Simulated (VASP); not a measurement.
Given:

```
CELL_PARAMETERS angstrom
      0.00000     2.86715     2.78113
      2.78113     0.00000     2.78113
      2.78113     2.86715     0.00000
ATOMIC_POSITIONS crystal
  Zn 0.00000 0.00000 0.00000
  Se 0.25000 0.25000 0.25000
```

Level of theory: PBE GGA, VASP's PBE PAW potentials (set 64) (plane waves; VASP). Run with 480 eV cut-off, 8×8×8 Γ-centred mesh, Gaussian smearing of 0.050 eV, potentials Zn Se.

### Question
Predict the energy per atom (σ→0), pressure, band gap (on the k-mesh) with the smallest direct gap where there is one.

### Answer

```json
{
 "band gap (on the k-mesh)": "1.35 eV",
 "smallest direct gap (on the k-mesh)": "1.35 eV",
 "energy per atom (σ→0)": "-2.997 eV/atom",
 "pressure": "4.13 GPa"
}
```

The compound is ZnSe in the zinc blende structure. This cell was strained or had an atom moved on purpose.
